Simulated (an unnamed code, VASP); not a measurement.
# Cross-check of C (graphene bilayer, AA) between VASP and the unnamed code

Wanted: the spread between two codes on one cell, functional and k mesh. Of the first pair: The structure shown is the start of the unnamed-code relaxation below; VASP solves that cell, so the two are compared at the walk's first step.

Main program and level: unnamed code; plane waves, with VASP 6.6.1 beside it; PBE with D3(BJ).

### 1. Starting point

The cell holds 4 atoms: 4 C. Its edges and angles: a = 2.467 Å, b = 2.467 Å, c = 30.500 Å, α = 90.0°, β = 90.0°, γ = 120.0°. Vacuum lies along c. The height across the vacuum is the one that the program set for its solve, not the one typed.

### 2. The unnamed code: relaxation, PBE with D3(BJ)

The unnamed code runs on its default PAW (the set named soft_2) files.

The two programs are compared at the cell with which this relaxation starts, whose forces are those of its first step.

input.yaml reads:

```yaml
crystal:
  lattice:
    - [2.467, 0.0, 0.0]
    - [-1.2335, 2.1364846711, 0.0]
    - [0.0, 0.0, 21.35]
  atoms:
    - { symbol: C, position: [0.6666666667, 0.3333333333, 0.4215456674] }
    - { symbol: C, position: [0.3333333333, 0.6666666667, 0.4215456674] }
    - { symbol: C, position: [0.6666666667, 0.3333333333, 0.5784543326] }
    - { symbol: C, position: [0.3333333333, 0.6666666667, 0.5784543326] }
  periodic: [true, true, false]
kpoints:
  mp_grid: { grid: [18, 18, 1] }
hamiltonian:
  xc: pbe
  dispersion: d3bj
scf:
  occupations: { method: fermi_dirac, width: 0.05 }
  convergence: { dr2_threshold: 1.0e-09 }
relax:
  f_tol: 0.004
  max_steps: 90
  cell: {}
output:
  write_potential: true
  write_density: true
  volumetric_format: npy
```

Command:

```sh
dft run input.yaml --threads 2 --pin off --max-ram 3072MiB --backend cpu --events-out ev --progress --plain --runs-dir out
```

Numbers of over 12 decimals in the logs are rounded to 6 here.

What it wrote:

```text
Warning: crystal.periodic: the lattice vector that does not repeat stood 0.000° off the slab's normal, 21.350 Å along it as the deck builds it. The run solves the slab on a vector along the normal, 30.500 Å long, with every atom where it was (on the deck's vector they left 18.00 Å outside them, and the widest stretch free of ions among them is 3.35 Å). A fractional position that the run reports is one of the run's ce [...]
Warning: relax.cell: scf.convergence.dr2_threshold = 1e-9 eV is looser than the 2.24438552865e-10 eV advised for a relaxation that steers and ends on the stress (1e-10 eV for each atom of the cell: 4, times the square of relax.cell.stress_2d_tol = 0.05 N/m over 13.4 Å (the atoms' height at the walk's start and 5 Å past either face), 3.745e-2 GPa, over a crystal's default 0.05). What an SCF threshold leaves in a stress goes as its square root, and in the free energy as the threshold itself, and one threshold admits the most on a small cell: [figures from the program's tests cut] Set scf.convergence.dr2_threshold to 2.24438552865e-10 eV or tighter. [rest of the remark cut]
crystal.periodic: the lattice vector that does not repeat stood 0.000° off the slab's normal, 21.350 Å along it as the deck builds it. The run solves the slab on a vector along the normal, 30.500 Å long, with every atom where it was (on the deck's vector they left 18.00 Å outside them, and the widest stretch free of ions among them is 3.35 Å). A fractional position that the run reports is one of the run's cell, which [...]
Engine: dft, aarch64-unknown-linux-gnu
Pseudopotentials: kind: paw
Pseudopotential: C, paw, valence charge 4, recommended cutoff 420 eV (normal), C.paw
Functional definition: PBE
  parameter kappa = 0.804
  parameter beta = 0.066725
  exchange = pbe_x(kappa = kappa, mu = beta*pi^2/3)
  correlation = pbe_c(beta = beta)
Crystal: 4 atoms, lattice volume = 160.757 Å³
Basis set: ecut = 420 eV, 3035 PW (Γ), exchange–correlation on 36×36×432 points (8 copies of the dense FFT grid, shifted against one another)
Bands: 12, of which v1, the nominal top of the filled ones, is band 8 counted from 1 (7 counted from 0)
Symmetry: 24 space group operations
[...]
Crystal: 4 atoms, lattice volume = 160.518 Å³
iter 1 solved again at ethr=1.21e-5 eV; its pass at ethr=3.10e-3 eV (dr2=1.93e-3 eV) is discarded
SCF iter   1: F=—  HF=-1004.207632 eV  |F-HF|=—  |Δ(HF+E_count)|=         —  Δρ=1.23e-3  dr2=2.01e-3  ethr=1.21e-5  ⟨swp⟩=2.5  Hψ=3511  notcnv=0
preconditioner: auto → Resta (q_TF=auto, 1.858 Å⁻¹)  ε∞=1.6  [insulator: Δε(μ)=0.451 eV  Ē_g=14.851 eV  σ=0.050 eV  W_gap=0.98  n_scr=18 (ndim 8)  ℏωp=11.7 eV  f_vac=0.752  D(μ)=0.01/eV (n_scr^D=0)  ε∞_Penn≈1.6  vacuum switching on, ρ_ref=1.6e-2 e/Å³]
SCF iter   2: F=—  HF=-1004.207077 eV  |F-HF|=—  |Δ(HF+E_count)|=   5.55e-4  Δρ=4.45e-4  dr2=1.93e-4  ethr=1.21e-5  ⟨swp⟩=2.5  Hψ=715  notcnv=0
SCF iter   3: F=—  HF=-1004.207044 eV  |F-HF|=—  |Δ(HF+E_count)|=   3.27e-5  Δρ=2.17e-4  dr2=3.02e-5  ethr=1.21e-6  ⟨swp⟩=2.6  Hψ=637  notcnv=0
SCF iter   4: F=—  HF=-1004.207061 eV  |F-HF|=—  |Δ(HF+E_count)|=   1.68e-5  Δρ=1.48e-5  dr2=1.59e-7  ethr=1.89e-7  ⟨swp⟩=2.4  Hψ=745  notcnv=0
SCF iter   5: F=—  HF=-1004.207073 eV  |F-HF|=—  |Δ(HF+E_count)|=   1.23e-5  Δρ=2.72e-6  dr2=3.78e-8  ethr=9.95e-10  ⟨swp⟩=3.2  Hψ=953  notcnv=0
SCF iter   6: F=—  HF=-1004.207073 eV  |F-HF|=—  |Δ(HF+E_count)|=   8.52e-9  Δρ=9.49e-7  dr2=3.62e-9  ethr=2.36e-10  ⟨swp⟩=2.4  Hψ=605  notcnv=0
SCF iter   7: F=-1004.207073 eV  HF=-1004.207073 eV  |F-HF|=1.14e-11  |Δ(HF+E_count)|=  5.77e-10  Δρ=9.83e-8  dr2=9.36e-12  ethr=6.25e-12  ⟨swp⟩=10.1  Hψ=2879  notcnv=0
SCF 5 converged in 7 iterations: F = -1004.207073 eV  dr2 = 9.36e-12
relax step   5: F+E_penalty+E_count = -1004.20707309 eV  Δ(F+E_penalty+E_count) = -2.111e-5 eV  max|allowed force component| = 3.796e-4 eV/Å  Δτ_max = 0.0070 Å  P = +0.022 N/m  Ω = 160.518 Å³  energy of the carried Pulay correction = +1.684e-4 eV  fix = [c, alpha, beta]  reactions: c +0.000 N/m  (7 SCF iters, accepted)
Initial wavefunctions: pseudopotential atomic-orbital guess (no wavefunctions were taken with the density)
iter 1 solved again at ethr=3.06e-7 eV; its pass at ethr=3.10e-3 eV (dr2=4.90e-5 eV) is discarded
SCF iter   1: F=—  HF=-1004.206861 eV  |F-HF|=—  |Δ(HF+E_count)|=         —  Δρ=4.56e-6  dr2=5.02e-9  ethr=3.06e-7  ⟨swp⟩=5.4  Hψ=6045  notcnv=0
eigensolver tolerance schedule: the retry pair's looser diagonalisation over-reported the residual by 9754.31 of it (diagonalisation noise at 25.85 of the residual, at the tolerance the schedule requests for it); recorded, not acted on — ethr = c·dr2/N_el stays at c = 1.0e-1
preconditioner: auto → Resta (q_TF=auto, 1.858 Å⁻¹)  ε∞=1.6  [insulator: Δε(μ)=0.450 eV  Ē_g=14.846 eV  σ=0.050 eV  W_gap=0.98  n_scr=18 (ndim 8)  ℏωp=11.7 eV  f_vac=0.752  D(μ)=0.01/eV (n_scr^D=0)  ε∞_Penn≈1.6  vacuum switching on, ρ_ref=1.6e-2 e/Å³]
SCF iter   2: F=—  HF=-1004.206895 eV  |F-HF|=—  |Δ(HF+E_count)|=   3.46e-5  Δρ=2.34e-6  dr2=1.43e-9  ethr=3.14e-11  ⟨swp⟩=4.7  Hψ=1361  notcnv=0
SCF iter   3: F=-1004.206895 eV  HF=-1004.206895 eV  |F-HF|=1.74e-10  |Δ(HF+E_count)|=   3.57e-9  Δρ=6.89e-7  dr2=2.19e-10  ethr=6.25e-12  ⟨swp⟩=15.2  Hψ=3844  notcnv=0
SCF 6 converged in 3 iterations: F = -1004.206895 eV  dr2 = 2.19e-10
  greatest PAW one-centre occupation: 0.672 electrons in one spin orbital (limit 2), on the C atom at site 2 (counted from 0), in its partial waves of l = 0
relax step   6: F+E_penalty+E_count = -1004.20689528 eV  Δ(F+E_penalty+E_count) = +1.778e-4 eV  max|allowed force component| = 3.726e-4 eV/Å  Δτ_max = 0.0000 Å  P = +0.017 N/m  Ω = 160.518 Å³  fix = [c, alpha, beta]  reactions: c +0.000 N/m  stress off target by 1.67e-2 N/m on what of the cell is left free  SCF on the basis re-selected at this cell (its energy is not comparable with the rows above)  (3 SCF iters)
basis re-selected at this cell: Δ(F+E_penalty+E_count) = +1.778e-4 eV, ΔP = -0.005 N/m vs the last step (what re-selecting the basis moved, of the pressure what is left beyond the Pulay correction that the steps carried, after the strain that the cell walked since its last selection, with what the two solves' SCF thresholds leave and, on support functions, any second-order correction that the steps lacked; it is no m [...]
WARN: The output density's exchange-correlation potential varies sharply where the density is thin. Do not read a vacuum level from v_tot or v_xc, or from such a field of the output density. On a cell that repeats whose density bears no net charge and no dipole along the vacuum's axis use v_es (v_loc + v_h of the components); under efield.dipole_correction with no amplitude use v_es + v_field, which holds any externa [...]
SCF converged after 3 iterations
Free energy (F): -1004.206895 eV
Harris-Foulkes:  -1004.206895 eV  (|F-HF|=1.74e-10)
Internal energy: -1004.206746 eV  (E = F + TS)
E sigma→0 (E₀):  -1004.206821 eV
Entropy (-TS):   -0.000149 eV (-0.037 meV/atom)
Fermi energy:    -4.261070 eV
--- Per-component energies (eV) ---
  E_band       = -214.567124
  E_kinetic    = 363.539465
  E_local      = -24869.397930  (includes V_loc(G=0)·N_el)
  E_nonlocal   = 109.194740
  E_hartree    = 12223.470684
  E_xc         = -191.945616
  E_vxc        = -237.628385  (∫ρ·V_xc dr)
  E_paw        = -397.377049  (= ΣΔE_a)
  E_vpaw       = -27.215620  (= ΣTr[D̂ρ^β])
  E_aug_tail   = 0.000030  (compensation charges beyond the density's cutoff)
  E_ewald      = 11758.766259
  E_disp       = -0.457329  (pairwise vdW)
  E_smearing   = -0.000149  (= −TS)
  E_closure    = 0.000000  (closes the sum)
  Σ components = -1004.206895   (vs F -1004.206895, Δ=0.00e0)
--- Forces (eV/Å), atoms counted from 1 ---
  atom   1  C     -0.00000000     0.00000000    -0.00037261
  atom   2  C      0.00000000    -0.00000000    -0.00037261
  atom   3  C     -0.00000000     0.00000000     0.00037261
  atom   4  C      0.00000000    -0.00000000     0.00037261
  max |Σ_I F_I| component: 1.48e-16 eV/Å
--- 2D stress c σ (N/m, compression-positive) ---
        0.016740      -0.000000       0.000000
       -0.000000       0.016740       0.000000
        0.000000       0.000000       0.000000
  P = ½ c Tr σ = 0.0167 N/m
--- Band table (eV; the first three rows and the last of 37) ---
  k-point 0: bands = [... 4 lower, -7.3066, -7.3066, -7.2977, -7.2977, -0.8891, -0.5046, 0.4484, 0.6267]
  k-point 1: bands = [... 4 lower, -7.6053, -7.5952, -7.4633, -7.4542, -0.7911, -0.4051, 0.5487, 0.7277]
  k-point 2: bands = [... 4 lower, -8.4262, -8.4119, -7.8803, -7.8703, -0.4973, -0.1066, 0.8495, 1.0306]
  k-point 36: bands = [... 4 lower, -14.8512, -14.8131, -4.4861, -4.4861, -4.0360, -4.0360, 5.5682, 7.1760]
  the weakly bound empty levels are not read free of the cell's end (no_gap_told)
--- Relaxed structure (5 steps of the walk, 5 accepted, 1 SCFs on fresh bases) ---
  F+E_penalty+E_count = -1004.20689528 eV   max|allowed force component| = 3.726e-4 eV/Å   (the final SCF, on the basis selected at the relaxed cell)
  cell:  # Å, volume = 160.5184 Å³
    - [2.465172, 0.0, 0]
    - [-1.232586, 2.134902, 0]
    - [0, 0, 30.500000]
  atoms:
    - { symbol: C, position: [0.666667, 0.333333, 0.291234] }
    - { symbol: C, position: [0.333333, 0.666667, 0.291234] }
    - { symbol: C, position: [0.666667, 0.333333, 0.408766] }
    - { symbol: C, position: [0.333333, 0.666667, 0.408766] }
```

The job ended after 52 s (2 threads of Arm Neoverse N1, overloaded host).

### 3. VASP: single point, PBE with D3(BJ), start cell, pair 1

The same cell, functional, mesh and smearing now go to VASP, with its own data sets.

Lines of VASP's logs that name or quote its potential files are left out.

INCAR reads:

```
SYSTEM = C
PREC = Accurate
ENCUT = 520
EDIFF = 1E-06
NELM = 120
ISMEAR = -1
SIGMA = 0.05
LREAL = .FALSE.
ALGO = Normal
GGA = PE
IVDW = 12
NBANDS = 14
LORBIT = 11
LWAVE = .FALSE.
LCHARG = .FALSE.
ISIF = 2
LDIPOL = .TRUE.
IDIPOL = 3
DIPOL = 0.5 0.5 0.35
LVHAR = .TRUE.
LASPH = .TRUE.
GGA_COMPAT = .FALSE.
EFERMI = MIDGAP
NELMDL = -8
```

POSCAR reads:

```
C
1.0
    2.4670000000      0.0000000000      0.0000000000
   -1.2335000000      2.1364850000      0.0000000000
    0.0000000000      0.0000000000     30.5000000000
C
4
Direct
    0.6666667447      0.3333334894      0.2950819672
    0.3333332553      0.6666665106      0.2950819672
    0.6666667447      0.3333334894      0.4049180328
    0.3333332553      0.6666665106      0.4049180328
```

KPOINTS reads:

```
Automatic mesh
0
Gamma
18 18 1
0 0 0
```

The projector-augmented-wave data sets are C (PBE family, release 64).

Command:

```sh
mpirun -np 1 vasp_std
```

What it wrote:

```text
[banner, memory and clock lines left out]
running    1 mpi-ranks, on    1 nodes
 distrk:  each k-point on    1 cores,    1 groups
 distr:  one band on    1 cores,    1 groups

 POSCAR found type information on POSCAR C
 POSCAR found :  1 types and       4 ions
 LDA part: xc-table for (Slater+PW92), standard interpolation
 POSCAR, INCAR and KPOINTS ok, starting setup
 FFT: planning ... GRIDC
 FFT: planning ... GRID_SOFT
 FFT: planning ... GRID
 WAVECAR not read
 entering main loop
       N       E                     dE             d eps       ncg     rms          rms(c)
DAV:   1     0.130056532107E+03    0.13006E+03   -0.61670E+03  1052   0.857E+02
DAV:   2    -0.237745036546E+02   -0.15383E+03   -0.13545E+03  1690   0.191E+02
DAV:   3    -0.389393567279E+02   -0.15165E+02   -0.15051E+02  1336   0.740E+01
DAV:   4    -0.392883920909E+02   -0.34904E+00   -0.34780E+00  1356   0.143E+01
DAV:   5    -0.392987601445E+02   -0.10368E-01   -0.10336E-01  1358   0.232E+00
DAV:   6    -0.392992256419E+02   -0.46550E-03   -0.46536E-03  1498   0.497E-01
DAV:   7    -0.392992390061E+02   -0.13364E-04   -0.13364E-04  1460   0.635E-02
DAV:   8    -0.392992393041E+02   -0.29802E-06   -0.29727E-06  1262   0.954E-03    0.891E+00
DAV:   9    -0.374923761195E+02    0.18069E+01   -0.15528E+00  1276   0.785E+00    0.523E+00
DAV:  10    -0.368568950048E+02    0.63548E+00   -0.20660E+00  1408   0.900E+00    0.135E+00
DAV:  11    -0.368517811103E+02    0.51139E-02   -0.83486E-02  1500   0.177E+00    0.130E-01
DAV:  12    -0.368510278717E+02    0.75324E-03   -0.34052E-03  1342   0.359E-01    0.873E-02
DAV:  13    -0.368485489078E+02    0.24790E-02   -0.24151E-03  1344   0.273E-01    0.637E-02
DAV:  14    -0.368485020382E+02    0.46870E-04   -0.28901E-04  1300   0.112E-01    0.290E-02
DAV:  15    -0.368489710105E+02   -0.46897E-03   -0.38171E-04  1222   0.102E-01    0.166E-02
DAV:  16    -0.368493780659E+02   -0.40706E-03   -0.79585E-05  1144   0.514E-02    0.120E-02
DAV:  17    -0.368496404737E+02   -0.26241E-03   -0.12871E-05  1198   0.218E-02    0.431E-03
DAV:  18    -0.368498794274E+02   -0.23895E-03   -0.16568E-05  1150   0.160E-02    0.230E-03
DAV:  19    -0.368499365264E+02   -0.57099E-04   -0.30504E-06  1318   0.687E-03    0.223E-03
DAV:  20    -0.368499524796E+02   -0.15953E-04   -0.61806E-07  1056   0.399E-03    0.743E-04
DAV:  21    -0.368499660882E+02   -0.13609E-04   -0.59705E-07  1034   0.252E-03    0.127E-03
DAV:  22    -0.368499692612E+02   -0.31730E-05   -0.35431E-08   956   0.109E-03    0.614E-04
DAV:  23    -0.368499719714E+02   -0.27102E-05   -0.20976E-08   764   0.611E-04    0.603E-04
DAV:  24    -0.368499722690E+02   -0.29758E-06   -0.23532E-09   992   0.327E-04
   1 F= -.37329004E+02 E0= -.37328992E+02  d E =-.226843E-04
```

(Continued in part 2 of 2.)

[Lines on the potential files, build, host, timing and source positions are cut from VASP's logs without a mark.]

[Logs are printed without paths, hosts, clocks, repeated set-up lines and the standing remarks that a program may print on its own settings, such as how far it seeks lower states.]

[Hosts, paths, dates, database ids (printed as entryN), source tags and the programs' standing remarks are cut or masked in the printed files.]

[VASP runs that did not converge can be left out without a line of their own.]
